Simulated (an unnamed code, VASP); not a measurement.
# NaGeF3: VASP beside the unnamed code, part 3 of 3

Aim: how closely do two programs agree when they are given the same cell, functional and k mesh? The cell is generated by rule, not measured, and may not be a known phase. The cell is taken from a series of runs on this material, whose earlier steps may have relaxed, scaled, displaced or heated it; both programs get it as it stands.

VASP 6.6.1 and the unnamed code.

So far: Set-up; VASP: zone-centre phonons, PBEsol.

The structure was built from a prototype and need not be the compound's stable phase.

### 3. The unnamed code: zone-centre phonons, PBEsol

Level of this step: the unnamed code beside VASP: Kohn-Sham DFT, plane waves, PBEsol (unnamed code).

The unnamed code runs on its PAW soft_1 files.

The same cell, functional and mesh now go to the unnamed code, which takes its cutoff from its data sets.

Input file input.yaml:

```yaml
crystal:
  lattice:
    - [4.2816192622, 0.0, 0.0]
    - [0.0, 4.000406594, 2.4274421373]
    - [0.0, -4.000406594, 2.4274421373]
  atoms:
    - { symbol: Na, position: [0.0, 0.9760914116, 0.9760914116] }
    - { symbol: Ge, position: [0.5, 0.4775914716, 0.4775914716] }
    - { symbol: F, position: [0.5, 0.6069330352, 0.9170283268] }
    - { symbol: F, position: [0.5, 0.9170283268, 0.6069330352] }
    - { symbol: F, position: [0.0, 0.5056289561, 0.5056289561] }
kpoints:
  mp_grid: { grid: [6, 6, 6] }
hamiltonian:
  xc: pbesol
  pseudopotentials: { kind: paw, paw: { folder: soft_1 }, xc_functional: pbe }
scf:
  occupations: { method: fixed }
output:
  eigenvalues: true
phonons:
  method: dfpt
  dielectric: true
  rigid_motions: translations
```

Started as:

```sh
> dft run input.yaml --threads 8 --pin off --max-ram 16384MiB --backend cpu --events-out ev --progress --plain --runs-dir out
```

Numbers of over 12 decimals in the logs are rounded to 6 here.

Output:

```text
Engine: dft, aarch64-unknown-linux-gnu
Pseudopotentials: kind: paw
Pseudopotential: Na, paw, valence charge 9, recommended cutoff 420 eV (normal), soft_1/Na.paw
Pseudopotential: Ge, paw, valence charge 14, recommended cutoff 420 eV (normal), soft_1/Ge.paw
Pseudopotential: F, paw, valence charge 7, recommended cutoff 420 eV (normal), soft_1/F.paw
Functional definition: PBEsol
  exchange = pbesol_x
  correlation = pbesol_c
Crystal: 5 atoms, lattice volume = 83.156 Å³
Basis set: ecut = 420 eV, 1631 PW (Γ), exchange–correlation on 60×64×64 points (8 copies of the dense FFT grid, shifted against one another)
Bands: 27, of which v1, the nominal top of the filled ones, is band 22 counted from 1 (21 counted from 0)
Symmetry: 4 space group operations
k-points: 112 of 216 (irreducible under 1 space group operation, time reversal used)
Non-local potential: Na, projectors of the file, l = 0: 3, l = 1: 2, l = 2: 1
Non-local potential: Ge, projectors of the file, l = 0: 2, l = 1: 2, l = 2: 3, l = 3: 1
Non-local potential: F, projectors of the file, l = 0: 2, l = 1: 2, l = 2: 1
PAW form: soft (Blöchl's): semilocal exchange-correlation on the pseudo side does not see the compensation charge
PAW frozen core: Na, regenerated for the run's functional, and the local potential with it (the file was generated under x = pbe(κ = 0.804, μ = 0.219515), c = pbe(β = 0.066725))
PAW frozen core: Ge, regenerated for the run's functional, and the local potential with it (the file was generated under x = pbe(κ = 0.804, μ = 0.219515), c = pbe(β = 0.066725))
PAW frozen core: F, regenerated for the run's functional, and the local potential with it (the file was generated under x = pbe(κ = 0.804, μ = 0.219515), c = pbe(β = 0.066725))
PAW one-centre angular grid: Na, 110 points (default); XC on 64 Gauss nodes
PAW one-centre angular grid: Ge, 590 points (default); XC on 64 Gauss nodes
PAW one-centre angular grid: F, 110 points (default); XC on 64 Gauss nodes
Initial density: superposition of atomic densities (chi_scale 0.1, normalization cell, long waves kept (reshape's long-wave potential 0.03 eV rms))
Initial wavefunctions: pseudopotential atomic-orbital guess
Functional: x = pbesol(κ = 0.804, μ = 0.123457), c = pbesol(β = 0.046)
SCF iter   1: F=—  HF=-8139.265021 eV  |F-HF|=—  |Δ(HF+E_count)|=         —  Δρ=1.56e-1  dr2=1.65e1  ethr=3.10e-3  ⟨swp⟩=4.8  Hψ=10946  notcnv=0  defer=305
preconditioner: auto → Resta (q_TF=auto, 2.454 Å⁻¹)  ε∞=3.6  [insulator: Δε(μ)=3.305 eV  Ē_g=12.882 eV  n_scr=20 (ndim 8)  ℏωp=20.8 eV  f_vac=0.146  ε∞_Penn≈3.6]
SCF iter   2: F=—  HF=-8134.472531 eV  |F-HF|=—  |Δ(HF+E_count)|=    4.79e0  Δρ=6.00e-2  dr2=2.06e0  ethr=3.10e-3  ⟨swp⟩=4.0  Hψ=7266  notcnv=0  defer=301
SCF iter   3: F=—  HF=-8133.867528 eV  |F-HF|=—  |Δ(HF+E_count)|=   6.05e-1  Δρ=2.27e-2  dr2=5.69e-1  ethr=3.10e-3  ⟨swp⟩=2.4  Hψ=5774  notcnv=0  defer=238
SCF iter   4: F=—  HF=-8133.682168 eV  |F-HF|=—  |Δ(HF+E_count)|=   1.85e-1  Δρ=9.03e-3  dr2=1.04e-1  ethr=1.29e-3  ⟨swp⟩=2.0  Hψ=4317  notcnv=0  defer=288
SCF iter   5: F=—  HF=-8133.649444 eV  |F-HF|=—  |Δ(HF+E_count)|=   3.27e-2  Δρ=2.75e-3  dr2=8.74e-3  ethr=2.37e-4  ⟨swp⟩=2.3  Hψ=5634  notcnv=0  defer=336
SCF iter   6: F=—  HF=-8133.650893 eV  |F-HF|=—  |Δ(HF+E_count)|=   1.45e-3  Δρ=1.99e-3  dr2=2.19e-3  ethr=1.99e-5  ⟨swp⟩=2.8  Hψ=4854  notcnv=0  defer=336
SCF iter   7: F=—  HF=-8133.651056 eV  |F-HF|=—  |Δ(HF+E_count)|=   1.62e-4  Δρ=4.35e-4  dr2=1.67e-4  ethr=4.97e-6  ⟨swp⟩=2.0  Hψ=4218  notcnv=0  defer=336
SCF iter   8: F=—  HF=-8133.651408 eV  |F-HF|=—  |Δ(HF+E_count)|=   3.52e-4  Δρ=1.10e-4  dr2=1.42e-5  ethr=3.80e-7  ⟨swp⟩=2.0  Hψ=4712  notcnv=0  defer=336
SCF iter   9: F=—  HF=-8133.651441 eV  |F-HF|=—  |Δ(HF+E_count)|=   3.31e-5  Δρ=3.12e-5  dr2=1.29e-6  ethr=3.22e-8  ⟨swp⟩=2.0  Hψ=5430  notcnv=0  defer=272
SCF iter  10: F=—  HF=-8133.651441 eV  |F-HF|=—  |Δ(HF+E_count)|=   3.99e-7  Δρ=2.06e-5  dr2=4.51e-7  ethr=2.94e-9  ⟨swp⟩=2.0  Hψ=5345  notcnv=0  defer=147
SCF iter  11: F=—  HF=-8133.651441 eV  |F-HF|=—  |Δ(HF+E_count)|=   5.83e-7  Δρ=1.04e-5  dr2=8.51e-8  ethr=1.03e-9  ⟨swp⟩=2.0  Hψ=5264  notcnv=0  defer=162
SCF iter  12: F=—  HF=-8133.651441 eV  |F-HF|=—  |Δ(HF+E_count)|=   7.63e-8  Δρ=3.99e-6  dr2=8.89e-9  ethr=1.93e-10  ⟨swp⟩=2.0  Hψ=4536  notcnv=0  defer=187
SCF iter  13: F=—  HF=-8133.651441 eV  |F-HF|=—  |Δ(HF+E_count)|=  5.36e-10  Δρ=6.45e-7  dr2=4.50e-10  ethr=2.02e-11  ⟨swp⟩=2.0  Hψ=4655  notcnv=0  defer=192
SCF iter  14: F=-8133.651441 eV  HF=-8133.651441 eV  |F-HF|=1.00e-11  |Δ(HF+E_count)|=  5.50e-10  Δρ=1.69e-7  dr2=1.99e-11  ethr=1.00e-12  ⟨swp⟩=13.5  Hψ=18510  notcnv=0
SCF 1 converged in 14 iterations: F = -8133.651441 eV  dr2 = 1.99e-11
  greatest PAW one-centre occupation: 0.999 electrons in one spin orbital (limit 2), on the Na atom at site 0 (counted from 0), in its partial waves of l = 0
NSCF: frozen V_eff on 2 k-points
DFPT response loops at Γ: preconditioner auto → none (the input reference at scf.mixing.eps_inf says where Resta's filter doesn't serve); β = 0.50; Broyden in place of MSR1
── the response to a field inside a basis, on 8×8×8 k-points: an SCF that follows is theirs, and a resumed run solves both again ──
Bands: 23, of which v1, the nominal top of the filled ones, is band 22 counted from 1 (21 counted from 0)
k-points: 80 of 512 (time reversal used)
Initial density: handed on by an earlier stage of this run
Initial wavefunctions: pseudopotential atomic-orbital guess (no wavefunctions were taken with the density)
Eigensolver: Dense (80 Hₖ)
SCF iter   1: F=—  HF=-8133.643274 eV  |F-HF|=—  |Δ(HF+E_count)|=         —  Δρ=3.38e-4  dr2=1.92e-5  ethr=1.00e-1
preconditioner: auto → Resta (q_TF=auto, 2.454 Å⁻¹)  ε∞=3.0  [insulator: Δε(μ)=4.285 eV  Ē_g=18.545 eV  n_scr=20 (ndim 8)  ℏωp=26.4 eV  f_vac=0.240  ε∞_Penn≈3.0]
SCF iter   2: F=—  HF=-8133.643275 eV  |F-HF|=—  |Δ(HF+E_count)|=   6.98e-7  Δρ=1.30e-4  dr2=5.86e-6  ethr=4.36e-8
SCF iter   3: F=—  HF=-8133.643276 eV  |F-HF|=—  |Δ(HF+E_count)|=   9.70e-7  Δρ=6.57e-5  dr2=8.18e-7  ethr=1.33e-8
SCF iter   4: F=-8133.643276 eV  HF=-8133.643276 eV  |F-HF|=3.20e-9  |Δ(HF+E_count)|=   3.49e-7  Δρ=3.57e-6  dr2=7.89e-9  ethr=1.86e-9
SCF 1 converged in 4 iterations: F = -8133.643276 eV  dr2 = 7.89e-9
DFPT response loops at Γ: mixed as the last ones told, above
SCF converged after 14 iterations
Free energy (F): -8133.651441 eV
Harris-Foulkes:  -8133.651441 eV  (|F-HF|=1.00e-11)
Internal energy: -8133.651441 eV  (E = F + TS)
E sigma→0 (E₀):  -8133.651441 eV
Fermi energy:    2.544432 eV
--- Per-component energies (eV) ---
  E_band       = -572.452172
  E_kinetic    = 795.959338
  E_local      = -6089.139132  (includes V_loc(G=0)·N_el)
  E_nonlocal   = 756.540393
  E_hartree    = 2483.595786
  E_xc         = -335.253928
  E_vxc        = -405.807013  (∫ρ·V_xc dr)
  E_paw        = -2844.487273  (= ΣΔE_a)
  E_vpaw       = -597.199481  (= ΣTr[D̂ρ^β])
  E_aug_tail   = 0.002132  (compensation charges beyond the density's cutoff)
  E_ewald      = -2901.968717
  E_core_change = 1.099960  (= ΣΔE_core)
  E_smearing   = -0.000000  (= −TS)
  E_closure    = 0.000000  (closes the sum)
  Σ components = -8133.651441   (vs F -8133.651441, Δ=0.00e0)
--- Band table (eV; the first three rows and the last of 112) ---
  k-point 0: bands = [... 18 lower, -0.8311, -0.6557, -0.2403, 0.4501, 7.7382, 8.7308, 9.7370, 10.0547, ... 1 higher]
  k-point 1: bands = [... 18 lower, -0.8343, -0.6778, -0.2784, 0.7677, 7.5281, 8.6951, 9.9862, 10.0115, ... 1 higher]
  k-point 2: bands = [... 18 lower, -0.8358, -0.7278, -0.2423, 1.2555, 7.1223, 8.8604, 9.9215, 10.0993, ... 1 higher]
  k-point 111: bands = [... 18 lower, -0.8292, -0.3622, -0.3595, 2.3414, 6.9296, 7.0622, 9.5790, 9.7984, ... 1 higher]
--- Phonons (Γ-DFPT): 12 representative perturbations + reference, on 112 of 216 k-points (Σ response iterations 42) ---
  k mesh reduced under 1 symmetry operation, with k and −k counted as one. Each operation leaves every solved perturbation unchanged. A smaller set is not considered because the run solves the response to a homogeneous field
  ASR residual: 2.562e-4 → 0.000e0 eV/Å²; symmetrization residual: 1.043e-5 eV/Å²
  ASR residual per site (eV/Å²): 2.56e-4 2.70e-5 1.16e-4 1.16e-4 6.77e-5
  Γ frequencies (cm⁻¹): -142.73 -57.06 0.00 0.00 0.00 61.84 100.88 114.86 148.43 153.87 206.34 215.92 296.46 428.21 495.24
  ε∞ (high-frequency dielectric tensor):
        2.911888     0.000000     0.000000
        0.000000     2.347697     0.000000
        0.000000     0.000000     2.365936
  softest optical mode at Γ: -142.73 cm⁻¹; the repairs (sum rule, projections) moved no ω² at Γ by more than (2.34 cm⁻¹)²
  Born effective charges Z* (e; rows j = field, columns β = displacement):
    site 0:
         1.23689    0.00000    0.00000
         0.00000    0.90175    0.00000
         0.00000    0.00000    1.26274
    site 1:
         3.49345    0.00000    0.00000
         0.00000    2.23170    0.00000
         0.00000    0.00000    2.17270
    site 2:
        -0.62479   -0.00000   -0.00000
        -0.00000   -1.35311    0.74570
        -0.00000    0.55000   -1.40321
    site 3:
        -0.62479   -0.00000   -0.00000
        -0.00000   -1.35311   -0.74570
        -0.00000   -0.55000   -1.40321
    site 4:
        -3.48076   -0.00000    0.00000
         0.00000   -0.42723   -0.00000
         0.00000   -0.00000   -0.62903
  Z* charge neutrality: 5.493e-4 e pre-enforcement
  solved inside a basis spanned on kpoints, on 8×8×8 k-points, its susceptibility summed on 10×10×10: ε∞ is read to err by 6.3e-3, Z* by 1.5e-2 e (field_mesh: kpoints solves on kpoints); Z* is corrected for what the basis lacks
  optical modes at Γ without the LO–TO term, one row a degenerate level:
      ω (cm⁻¹)  modes    IR ((D/Å)²/amu)
       -142.73      1            21.0377
        -57.06      1             0.8388
         61.84      1             0.0217
        100.88      1             0.0000
        114.86      1             0.0026
        148.43      1             0.7343
[...]
optical modes at Γ + LO–TO along q̂ = [1.0000, 0.0000, 0.0000]:
      ω (cm⁻¹)  modes    IR ((D/Å)²/amu)
[...]
optical modes at Γ + LO–TO along q̂ = [0.0000, 1.0000, 0.0000]:
      ω (cm⁻¹)  modes    IR ((D/Å)²/amu)
[...]
optical modes at Γ + LO–TO along q̂ = [0.0000, 0.0000, 1.0000]:
      ω (cm⁻¹)  modes    IR ((D/Å)²/amu)
[...]
114.86      1             0.0026
        148.43      1             0.7343
        171.47      1             0.2006
        206.34      1             0.0133
        240.75      1             0.6586
        315.46      1             0.9979
        428.21      1             6.8412
        561.41      1             7.2398
```

Run time: 78 s. Hardware: 8 threads of Arm Neoverse V1, shared host; peak memory 1.4 GiB.

In the SCF lines HF is the Harris–Foulkes energy and dr2 the Hartree energy of the density residual, in eV; the loop may stop once dr2 is under the threshold and the program's other checks hold. Hψ counts applications of the Hamiltonian.

### 4. Comparison

Known differences besides the potentials themselves: fixed occupations in the unnamed code, narrow Gaussian smearing in VASP; VASP's response is taken on the typed mesh, the unnamed code refines its own for the field response alone; the data sets hold 44 valence electrons in the unnamed code (on its PAW soft_1 files) and 42 in VASP; the cutoff is 420 eV in the unnamed code and 600 eV in VASP; the unnamed code makes its cores anew for this functional, VASP keeps those of its PBE data sets. Total energies have different zeros and are not compared.

Compared:

```
                                              quantity  unnamed   VASP  difference
                                                 ε∞ xx    2.91    2.92     -0.31 %
                                                 ε∞ yy    2.35    2.34     +0.19 %
                                                 ε∞ zz    2.37    2.36     +0.24 %
         Born charge of Na1 (mean of the diagonal) (e)    1.13    1.13        0.00
         Born charge of Ge2 (mean of the diagonal) (e)    2.63    2.63        0.00
          Born charge of F3 (mean of the diagonal) (e)   -1.13   -1.12        0.00
optical mode 1 (imaginary, printed as negative) (cm⁻¹)  -142.7  -130.2       -12.5
optical mode 2 (imaginary, printed as negative) (cm⁻¹)   -57.1   -57.3        +0.3
                                 optical mode 3 (cm⁻¹)    61.8    68.2     -9.37 %
                                 optical mode 4 (cm⁻¹)   100.9    98.5     +2.41 %
                                 optical mode 5 (cm⁻¹)   114.9   115.1     -0.21 %
                                 optical mode 6 (cm⁻¹)   148.4   146.8     +1.11 %
                                 optical mode 7 (cm⁻¹)   153.9   153.3     +0.35 %
                                 optical mode 8 (cm⁻¹)   206.3   204.2     +1.05 %
                                 optical mode 9 (cm⁻¹)   215.9   220.1     -1.90 %
                                optical mode 10 (cm⁻¹)   296.5   296.1     +0.12 %
                                optical mode 11 (cm⁻¹)   428.2   431.1     -0.68 %
                                optical mode 12 (cm⁻¹)   495.2   497.3     -0.41 %
```

Modes are paired by rising frequency, not by their patterns, so a pair may set unlike modes beside each other; they are those without the splitting of longitudinal modes.

### 5. Summary of results

| Item | Value |
| --- | --- |
| r.m.s. difference of the optical zone-centre modes, each program's sorted by frequency (zone-centre phonons, PBEsol) | 4.5 cm⁻¹ |
| difference in optical mode 3 (zone-centre phonons, PBEsol) | -9.4 % |

**Reading.** The r.m.s. difference of the optical zone-centre modes, each program's sorted by frequency is 4.5 cm⁻¹ (zone-centre phonons, PBEsol). The data sets hold unlike numbers of valence electrons (44 in the unnamed code and 42 in VASP), so part of the differences may come from the potentials. Among the rows given in per cent, the largest difference of the zone-centre phonons, PBEsol pair is in optical mode 3, -9.4 %. What causes the difference of the zone-centre phonons, PBEsol pair stays open here. Such differences can come from data sets, numerical settings and the points named under the comparisons, not from the functional's error against experiment.

[Lines on the potential files, build, host, timing and source positions are cut from VASP's logs without a mark.]

[Logs are printed without paths, hosts, clocks, repeated set-up lines and the standing remarks that a program may print on its own settings, such as how far it seeks lower states.]

[Hosts, paths, dates, database ids (printed as entryN), source tags and the programs' standing remarks are cut or masked in the printed files.]

[VASP runs that did not converge can be left out without a line of their own.]
